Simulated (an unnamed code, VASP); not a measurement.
**Cross-check of HfTeSe between VASP and the unnamed code**

Wanted: the spread between two codes on one cell, functional and k mesh. The cell is taken from a series of runs on this material, whose earlier steps may have relaxed, scaled, displaced or heated it; both programs get it as it stands.

Method: plane waves, with VASP 6.6.1 beside it; PBEsol, in the unnamed code.

## Step 1: Starting point

The cell holds 3 atoms: 1 Hf, 1 Se and 1 Te. Cell: a = 3.793 Å, b = 3.736 Å, c = 30.000 Å, α = 90.0°, β = 90.0°, γ = 120.5°. Vacuum lies along c.

## Step 2: VASP: zone-centre phonons, PBEsol

Second derivatives magnify differences that forces hide, and they need a tight electronic threshold.

Lines of VASP's logs that name or quote its potential files are left out.

The input, INCAR:

```
SYSTEM = HfTeSe
PREC = Accurate
ENCUT = 500
EDIFF = 1E-08
NELM = 120
ISMEAR = 1
SIGMA = 0.2
LREAL = .FALSE.
ALGO = Normal
GGA = PS
NBANDS = 17
LASPH = .TRUE.
LORBIT = 11
LWAVE = .FALSE.
LCHARG = .FALSE.
ISIF = 2
IBRION = 8
GGA_COMPAT = .FALSE.
NELMDL = -8
KPAR = 2
```

The input, POSCAR:

```
HfTeSe
1.0
    3.7926951833      0.0000000000      0.0000000000
   -1.8963475917      3.2188789700      0.0000000000
    0.0000000000      0.0000000000     30.0000000000
Hf Se Te
1 1 1
Direct
    0.9996879785      0.9993759570      0.3364634423
    0.3354621332      0.6709242663      0.3865077020
    0.6648498884      0.3296997767      0.2736955225
```

The input, KPOINTS:

```
Automatic mesh
0
Gamma
12 12 1
0 0 0
```

Potentials, in the order of the species: Hf_pv, Se and Te (PBE family, release 64).

Run with:

```console
$ mpirun -np 2 vasp_std
```

Numbers of over 12 decimals in the logs are rounded to 6 here.

Log:

```text
[banner, memory and clock lines left out]
running    2 mpi-ranks, on    1 nodes
 distrk:  each k-point on    1 cores,    2 groups
 distr:  one band on    1 cores,    1 groups

 POSCAR found type information on POSCAR HfSeTe
 POSCAR found :  3 types and       3 ions
|                                                                             |
|               ----> ADVICE to this user running VASP <----                  |
|                                                                             |
|     You enforced a specific xc type in the INCAR file but a different       |
|     [... a line on the potential file left out ...]
|     I HOPE YOU KNOW WHAT YOU ARE DOING!                                     |
|                                                                             |

 LDA part: xc-table for (Slater+PW92), standard interpolation
 POSCAR, INCAR and KPOINTS ok, starting setup
 FFT: planning ... GRIDC
 FFT: planning ... GRID_SOFT
 FFT: planning ... GRID
 WAVECAR not read
 entering main loop
       N       E                     dE             d eps       ncg     rms          rms(c)
DAV:   1     0.100921142258E+03    0.10092E+03   -0.87356E+03  1838   0.875E+02
DAV:   2    -0.104601022770E+02   -0.11138E+03   -0.10884E+03  1942   0.157E+02
DAV:   3    -0.218323692423E+02   -0.11372E+02   -0.11306E+02  2106   0.494E+01
DAV:   4    -0.220528776685E+02   -0.22051E+00   -0.21988E+00  2372   0.810E+00
DAV:   5    -0.220550265053E+02   -0.21488E-02   -0.21484E-02  2235   0.705E-01
DAV:   6    -0.220550726862E+02   -0.46181E-04   -0.46179E-04  2404   0.848E-02
DAV:   7    -0.220550733223E+02   -0.63605E-06   -0.63562E-06  2195   0.947E-03
DAV:   8    -0.220550733375E+02   -0.15213E-07   -0.15255E-07  2395   0.124E-03    0.472E+01
DAV:   9    -0.211360596653E+02    0.91901E+00   -0.29085E+00  1635   0.760E+00    0.330E+01
DAV:  10    -0.210906010709E+02    0.45459E-01   -0.19557E+00  1944   0.696E+00    0.896E+00
DAV:  11    -0.209995173438E+02    0.91084E-01   -0.53801E-01  1874   0.350E+00    0.125E+00
DAV:  12    -0.209970766986E+02    0.24406E-02   -0.42303E-02  1910   0.104E+00    0.943E-01
DAV:  13    -0.209962388905E+02    0.83781E-03   -0.50758E-03  1961   0.376E-01    0.152E-01
DAV:  14    -0.209961468637E+02    0.92027E-04   -0.41652E-04  2082   0.103E-01    0.647E-02
[...]
DAV:  24    -0.209969070950E+02   -0.68488E-05   -0.16348E-07  1817   0.954E-04    0.273E-04
DAV:  25    -0.209969107067E+02   -0.36117E-05   -0.80510E-08  1801   0.626E-04    0.131E-04
DAV:  26    -0.209969125464E+02   -0.18397E-05   -0.27875E-08  1712   0.408E-04    0.681E-05
DAV:  27    -0.209969129750E+02   -0.42857E-06   -0.33665E-09  1744   0.164E-04    0.123E-04
DAV:  28    -0.209969131440E+02   -0.16908E-06   -0.50840E-10  1478   0.959E-05    0.260E-05
DAV:  29    -0.209969131659E+02   -0.21893E-07    0.71651E-10  1499   0.285E-05    0.106E-05
DAV:  30    -0.209969131884E+02   -0.22440E-07    0.67803E-10  1357   0.265E-05    0.563E-06
DAV:  31    -0.209969131925E+02   -0.41698E-08    0.74305E-10  1274   0.115E-05
   1 F= -.20996913E+02 E0= -.20995923E+02  d E =-.296976E-02
 Linear response reoptimize wavefunctions to high precision
DAV:   1    -0.209969131930E+02   -0.45338E-09    0.75610E-10  1355   0.425E-06
DAV:   2    -0.209969131931E+02   -0.74579E-10    0.75523E-10   892   0.161E-06
 Linear response DOF=           9
 Linear response progress:
  Degree of freedom:   1/  9
       N       E                     dE             d eps       ncg     rms          rms(c)
RMM:   1    -0.215635942072E+00   -0.21564E+00    0.44682E+00  2708   0.130E+01
RMM:   2    -0.222859496817E+00   -0.72236E-02   -0.40511E-02  3834   0.127E+00    0.512E-01
RMM:   3    -0.222507294292E+00    0.35220E-03   -0.20699E-03  5500   0.215E-01    0.180E-01
RMM:   4    -0.222187638069E+00    0.31966E-03   -0.19294E-04  5451   0.689E-02    0.135E-01
RMM:   5    -0.221843671569E+00    0.34397E-03   -0.41205E-05  5300   0.407E-02    0.120E-02
RMM:   6    -0.221814007239E+00    0.29664E-04   -0.25550E-06  5883   0.113E-02    0.445E-03
[...]
RMM:  12    -0.270703890215E+00    0.58364E-07    0.45448E-06  3342   0.435E-04    0.333E-04
RMM:  13    -0.270703734537E+00    0.15568E-06    0.30633E-06  2979   0.445E-04    0.200E-04
RMM:  14    -0.270703859872E+00   -0.12533E-06    0.17117E-06  3426   0.201E-04    0.111E-04
RMM:  15    -0.270703928002E+00   -0.68130E-07    0.94261E-07  3096   0.158E-04    0.950E-05
RMM:  16    -0.270703871041E+00    0.56961E-07    0.51575E-07  3323   0.918E-05    0.254E-05
RMM:  17    -0.270703836911E+00    0.34130E-07    0.26867E-07  3096   0.107E-04    0.232E-05
RMM:  18    -0.270703847297E+00   -0.10386E-07    0.14707E-07  3240   0.528E-05    0.191E-05
RMM:  19    -0.270703848146E+00   -0.84943E-09    0.76852E-08  3095   0.457E-05    0.616E-06
 first order change of Fermi-energy   0.15558E+01
 force on displaced ion       1 direction 3 :   0.000  -0.365 -15.321
 Linear response progress:
  Degree of freedom:   4/  9
       N       E                     dE             d eps       ncg     rms          rms(c)
RMM:   1    -0.793885470486E-01   -0.79389E-01    0.88131E-02  6244   0.142E+00
RMM:   2    -0.799958797248E-01   -0.60733E-03   -0.28310E-03  4527   0.253E-01    0.388E-01
RMM:   3    -0.801967659174E-01   -0.20089E-03   -0.39290E-04  4518   0.937E-02    0.248E-01
[...]
RMM:  12    -0.800327716354E-01    0.47622E-07   -0.12082E-08  2789   0.367E-05    0.383E-05
RMM:  13    -0.800327001535E-01    0.71482E-07   -0.44875E-10  2703   0.356E-05    0.500E-05
RMM:  14    -0.800327184519E-01   -0.18298E-07   -0.12621E-08  2650   0.200E-05    0.898E-06
RMM:  15    -0.800327172121E-01    0.12398E-08    0.42112E-09  2712   0.180E-05    0.691E-06
 first order change of Fermi-energy  -0.40524E-01
 force on displaced ion       2 direction 2 :   0.000  -4.687  -0.177
 Linear response progress:
  Degree of freedom:   6/  9
       N       E                     dE             d eps       ncg     rms          rms(c)
RMM:   1    -0.117164838249E+00   -0.11716E+00    0.94968E-02  3599   0.140E+00
RMM:   2    -0.117040704079E+00    0.12413E-03   -0.22471E-03  2647   0.218E-01    0.423E-01
RMM:   3    -0.116907242685E+00    0.13346E-03   -0.46080E-04  2638   0.938E-02    0.265E-01
RMM:   4    -0.117019591564E+00   -0.11235E-03   -0.14238E-04  2663   0.490E-02    0.190E-02
RMM:   5    -0.116982351800E+00    0.37240E-04   -0.78204E-06  2596   0.120E-02    0.128E-02
RMM:   6    -0.116959092121E+00    0.23260E-04   -0.14711E-06  2594   0.502E-03    0.666E-03
RMM:   7    -0.116952111945E+00    0.69802E-05   -0.33694E-07  2753   0.244E-03    0.144E-03
RMM:   8    -0.116959116827E+00   -0.70049E-05   -0.91235E-08  2568   0.117E-03    0.122E-03
RMM:   9    -0.116959449432E+00   -0.33261E-06   -0.43791E-08  2690   0.660E-04    0.741E-04
RMM:  10    -0.116957983450E+00    0.14660E-05   -0.58100E-09  2399   0.313E-04    0.189E-04
RMM:  11    -0.116957928725E+00    0.54725E-07   -0.34108E-09  2780   0.178E-04    0.123E-04
RMM:  12    -0.116958162966E+00   -0.23424E-06   -0.87263E-10  2799   0.115E-04    0.940E-05
RMM:  13    -0.116958317320E+00   -0.15435E-06   -0.42178E-09  2883   0.156E-04    0.794E-05
RMM:  14    -0.116958316283E+00    0.10370E-08    0.35446E-10  2827   0.607E-05    0.430E-05
 first order change of Fermi-energy  -0.82230E+00
 force on displaced ion       2 direction 3 :   0.000  -0.165  -8.809
 Linear response progress:
  Degree of freedom:   7/  9
       N       E                     dE             d eps       ncg     rms          rms(c)
RMM:   1    -0.411308857028E-01   -0.41131E-01    0.33866E-02  6195   0.908E-01
RMM:   2    -0.420450930538E-01   -0.91421E-03   -0.16769E-03  4695   0.198E-01    0.246E-01
RMM:   3    -0.421356999368E-01   -0.90607E-04   -0.19830E-04  4453   0.700E-02    0.155E-01
RMM:   4    -0.423299190172E-01   -0.19422E-03   -0.72114E-05  4349   0.450E-02    0.995E-03
RMM:   5    -0.423048055124E-01    0.25114E-04   -0.44145E-06  4628   0.113E-02    0.610E-03
RMM:   6    -0.422909503903E-01    0.13855E-04   -0.77316E-07  4588   0.476E-03    0.210E-03
RMM:   7    -0.422922866261E-01   -0.13362E-05   -0.64024E-08  4831   0.142E-03    0.151E-03
RMM:   8    -0.422906524270E-01    0.16342E-05    0.28146E-09  4615   0.535E-04    0.567E-04
RMM:   9    -0.422908737785E-01   -0.22135E-06    0.13423E-08  4948   0.193E-04    0.263E-04
RMM:  10    -0.422908976956E-01   -0.23917E-07    0.28571E-08  4927   0.737E-05    0.897E-05
RMM:  11    -0.422908928739E-01    0.48217E-08    0.21216E-08  4887   0.284E-05    0.231E-05
 first order change of Fermi-energy  -0.57680E-03
 force on displaced ion       3 direction 1 :  -2.869  -0.001  -0.000
 Linear response progress:
  Degree of freedom:   8/  9
       N       E                     dE             d eps       ncg     rms          rms(c)
RMM:   1    -0.406487137896E-01   -0.40649E-01    0.32462E-02  3576   0.903E-01
RMM:   2    -0.415847858654E-01   -0.93607E-03   -0.16520E-03  2733   0.197E-01    0.246E-01
RMM:   3    -0.416749291818E-01   -0.90143E-04   -0.17417E-04  2567   0.672E-02    0.152E-01
RMM:   4    -0.418631757929E-01   -0.18825E-03   -0.72150E-05  2530   0.444E-02    0.969E-03
RMM:   5    -0.418386045470E-01    0.24571E-04   -0.45341E-06  2696   0.114E-02    0.593E-03
RMM:   6    -0.418256900778E-01    0.12914E-04   -0.69575E-07  2657   0.454E-03    0.244E-03
RMM:   7    -0.418261803058E-01   -0.49023E-06   -0.59061E-08  2799   0.125E-03    0.161E-03
RMM:   8    -0.418251471919E-01    0.10331E-05   -0.76225E-09  2737   0.534E-04    0.599E-04
RMM:   9    -0.418249110099E-01    0.23618E-06   -0.63072E-09  2820   0.183E-04    0.237E-04
RMM:  10    -0.418251966909E-01   -0.28568E-06   -0.49807E-09  2736   0.971E-05    0.118E-04
RMM:  11    -0.418251560726E-01    0.40618E-07    0.38523E-09  2804   0.385E-05    0.245E-05
RMM:  12    -0.418251490192E-01    0.70533E-08    0.47029E-09  2792   0.192E-05    0.111E-05
 first order change of Fermi-energy   0.40563E-01
 force on displaced ion       3 direction 2 :   0.000  -2.793  -0.152
 Linear response progress:
  Degree of freedom:   9/  9
       N       E                     dE             d eps       ncg     rms          rms(c)
RMM:   1    -0.805526534275E-01   -0.80553E-01    0.60546E-02  3516   0.982E-01
RMM:   2    -0.808765857975E-01   -0.32393E-03   -0.25289E-03  2776   0.243E-01    0.517E-01
RMM:   3    -0.807992273582E-01    0.77358E-04   -0.29589E-04  2521   0.863E-02    0.305E-01
RMM:   4    -0.808877040142E-01   -0.88477E-04   -0.10208E-04  2504   0.452E-02    0.539E-02
RMM:   5    -0.808663171407E-01    0.21387E-04   -0.17569E-05  2490   0.196E-02    0.133E-02
RMM:   6    -0.808579016060E-01    0.84155E-05   -0.14945E-06  2637   0.627E-03    0.811E-03
RMM:   7    -0.808498969275E-01    0.80047E-05   -0.57306E-07  2725   0.323E-03    0.269E-03
RMM:   8    -0.808543838046E-01   -0.44869E-05   -0.67638E-08  2634   0.130E-03    0.217E-03
RMM:   9    -0.808554864999E-01   -0.11027E-05    0.11226E-09  2848   0.447E-04    0.145E-03
RMM:  10    -0.808561410778E-01   -0.65458E-06    0.73627E-10  2632   0.332E-04    0.418E-04
RMM:  11    -0.808574693210E-01   -0.13282E-05   -0.20740E-09  2624   0.229E-04    0.173E-04
RMM:  12    -0.808581247978E-01   -0.65548E-06   -0.27533E-09  2809   0.210E-04    0.197E-04
RMM:  13    -0.808588044615E-01   -0.67966E-06   -0.10171E-08  2818   0.227E-04    0.541E-05
RMM:  14    -0.808589547046E-01   -0.15024E-06   -0.24198E-08  2885   0.761E-05    0.391E-05
RMM:  15    -0.808590251847E-01   -0.70480E-07   -0.40087E-10  2872   0.668E-05    0.161E-05
RMM:  16    -0.808589894967E-01    0.35688E-07    0.25314E-08  2914   0.453E-05    0.333E-05
RMM:  17    -0.808589854727E-01    0.40241E-08    0.14316E-08  2771   0.281E-05    0.758E-06
 first order change of Fermi-energy  -0.73523E+00
 force on displaced ion       3 direction 3 :   0.000  -0.162  -8.865
 Linear response finished
```

OUTCAR, selected parts (step 2):

```text
ion  position               nearest neighbor table
   1  1.000  0.999  0.336-   2 2.63   2 2.64   2 2.64   3 2.86   3 2.88   3 2.88
   2  0.335  0.671  0.387-   1 2.63   1 2.64   1 2.64
   3  0.665  0.330  0.274-   1 2.86   1 2.88   1 2.88

  LATTYP: Found a base centered orthorhombic cell.
 ALAT       =     3.7926951833
 B/A-ratio  =     1.6974097914
 C/A-ratio  =     7.9099422838

 Subroutine GETGRP returns: Found  2 space group operations
 (whereof  2 operations were pure point group operations)

The static configuration has the point symmetry C_1h.

 Found     43 irreducible k-points:

   k-points           NKPTS =     43   k-points in BZ     NKDIM =     43   number of bands    NBANDS=     17

   dimension x,y,z NGX =    28 NGY =   28 NGZ =  224
   dimension x,y,z NGXF=    56 NGYF=   56 NGZF=  448

   ENCUT  =  500.0 eV  36.75 Ry    6.06 a.u.   6.91  6.81 54.70*2*pi/ulx,y,z

   NELECT =      22.0000    total number of electrons

 k-points in reciprocal lattice and weights: Automatic mesh
   0.00000000  0.00000000  0.00000000       0.007
   0.08333333  0.00000000  0.00000000       0.028
   0.16666667 -0.00000000  0.00000000       0.028
   0.25000000 -0.00000000  0.00000000       0.028
   0.33333333  0.00000000  0.00000000       0.028
   0.41666667 -0.00000000  0.00000000       0.028
   0.50000000 -0.00000000  0.00000000       0.014
   0.00000000  0.08333333  0.00000000       0.014
   0.08333333  0.08333333  0.00000000       0.028
[...]
0.16666667  0.41666667  0.00000000       0.014
   0.00000000  0.50000000  0.00000000       0.007

 average (electrostatic) potential at core
       1 -45.5821       2 -60.8018       3 -96.4323

  Total        0.0475375      0.6993169     -0.0644048     -0.0000000     -0.0002711      0.0000000
  in kB        0.2079569      3.0592205     -0.2817443     -0.0000000     -0.0011857      0.0000000
  external PRESSURE =       0.9951444 kB  Pullay stress =       0.0000000 kB

  energy-cutoff  :      500.00
  volume of cell :      366.25
      direct lattice vectors                 reciprocal lattice vectors
     3.792695183  0.000000000  0.000000000     0.263664743  0.155333582  0.000000000
    -1.896347592  3.218878970  0.000000000     0.000000000  0.310667164  0.000000000
     0.000000000  0.000000000 30.000000000     0.000000000  0.000000000  0.033333333

 POSITION                                       TOTAL-FORCE (eV/Angst)
 -----------------------------------------------------------------------------------
      1.89635      3.21687     10.09390        -0.000000      0.000029      0.016638
      0.00000      2.15962     11.59523         0.000000     -0.000152     -0.026150
      1.89635      1.06126      8.21087        -0.000000      0.000123      0.009512
 -----------------------------------------------------------------------------------
    total drift:                               -0.000000      0.000257     -0.000071

 Eigenvectors and eigenvalues of the dynamical matrix
 ----------------------------------------------------

   1 f  =    6.459931 THz    40.588947 2PiTHz  215.480120 cm-1    26.716118 meV
             X         Y         Z           dx          dy          dz
      1.896348  3.216870 10.093903     0.000000   -0.024270   -0.677748
      0.000000  2.159624 11.595231    -0.000000    0.028626    0.685965
      1.896348  1.061264  8.210866    -0.000000    0.006405    0.262030

   2 f  =    4.851962 THz    30.485774 2PiTHz  161.844018 cm-1    20.066092 meV
             X         Y         Z           dx          dy          dz
      1.896348  3.216870 10.093903     0.000000    0.002479    0.276663
      0.000000  2.159624 11.595231    -0.000000    0.023466    0.568390
      1.896348  1.061264  8.210866     0.000000   -0.021049   -0.774203

   3 f  =    4.335777 THz    27.242491 2PiTHz  144.625959 cm-1    17.931326 meV
             X         Y         Z           dx          dy          dz
      1.896348  3.216870 10.093903     0.443333   -0.000000    0.000000
      0.000000  2.159624 11.595231    -0.880438    0.000000   -0.000000
      1.896348  1.061264  8.210866     0.168182   -0.000000    0.000000

   4 f  =    4.288775 THz    26.947167 2PiTHz  143.058127 cm-1    17.736939 meV
             X         Y         Z           dx          dy          dz
      1.896348  3.216870 10.093903    -0.000000   -0.422791    0.016713
      0.000000  2.159624 11.595231     0.000000    0.883862   -0.037122
      1.896348  1.061264  8.210866    -0.000000   -0.195675    0.009475

   5 f  =    2.784708 THz    17.496838 2PiTHz   92.887871 cm-1    11.516623 meV
             X         Y         Z           dx          dy          dz
      1.896348  3.216870 10.093903     0.583273   -0.000000    0.000000
      0.000000  2.159624 11.595231     0.140890   -0.000000    0.000000
      1.896348  1.061264  8.210866    -0.799964    0.000000   -0.000000

   6 f  =    2.713808 THz    17.051358 2PiTHz   90.522886 cm-1    11.223402 meV
             X         Y         Z           dx          dy          dz
      1.896348  3.216870 10.093903     0.000000    0.598229   -0.016948
      0.000000  2.159624 11.595231     0.000000    0.110633   -0.000567
      1.896348  1.061264  8.210866    -0.000000   -0.793209    0.020361

   7 f/i=    0.000478 THz     0.003001 2PiTHz    0.015929 cm-1     0.001975 meV
             X         Y         Z           dx          dy          dz
      1.896348  3.216870 10.093903    -0.000000    0.001352    0.680843
      0.000000  2.159624 11.595231    -0.000000    0.000849    0.452775
      1.896348  1.061264  8.210866    -0.000000    0.001045    0.575712

   8 f/i=    0.001158 THz     0.007276 2PiTHz    0.038629 cm-1     0.004789 meV
             X         Y         Z           dx          dy          dz
      1.896348  3.216870 10.093903     0.680624   -0.000000    0.000000
      0.000000  2.159624 11.595231     0.452746   -0.000000    0.000000
      1.896348  1.061264  8.210866     0.575997   -0.000000    0.000000

   9 f/i=    0.002687 THz     0.016886 2PiTHz    0.089644 cm-1     0.011114 meV
             X         Y         Z           dx          dy          dz
      1.896348  3.216870 10.093903     0.000000    0.680274   -0.001250
      0.000000  2.159624 11.595231     0.000000    0.452965   -0.001071
      1.896348  1.061264  8.210866     0.000000    0.576234   -0.000992

 ELASTIC MODULI CONTR FROM IONIC RELAXATION (kBar)
 Direction    XX          YY          ZZ          XY          YZ          ZX
 --------------------------------------------------------------------------------
 XX         -98.3129    -58.3302   -140.9852      0.0000     46.8417     -0.0000
 YY         -58.3302    -99.2758   -140.0563      0.0000    -53.6406      0.0000
 ZZ        -140.9852   -140.0563   -254.2019      0.0000     -3.6946      0.0000
 XY           0.0000      0.0000      0.0000    -21.8004      0.0000     50.5169
 YZ          46.8417    -53.6406     -3.6946      0.0000   -133.2455      0.0000
 ZX          -0.0000      0.0000      0.0000     50.5169      0.0000   -118.7907
 --------------------------------------------------------------------------------
```

Harder data sets than Hf_pv exist (the GW ones), and pressures, volumes and forces can shift noticeably with them.

[end of part 1 of 2]

[Lines on the potential files, build, host, timing and source positions are cut from VASP's logs without a mark.]

[Logs are printed without paths, hosts, clocks, repeated set-up lines and the standing remarks that a program may print on its own settings, such as how far it seeks lower states.]

[Hosts, paths, dates, database ids (printed as entryN), source tags and the programs' standing remarks are cut or masked in the printed files.]

[VASP runs that did not converge can be left out without a line of their own.]
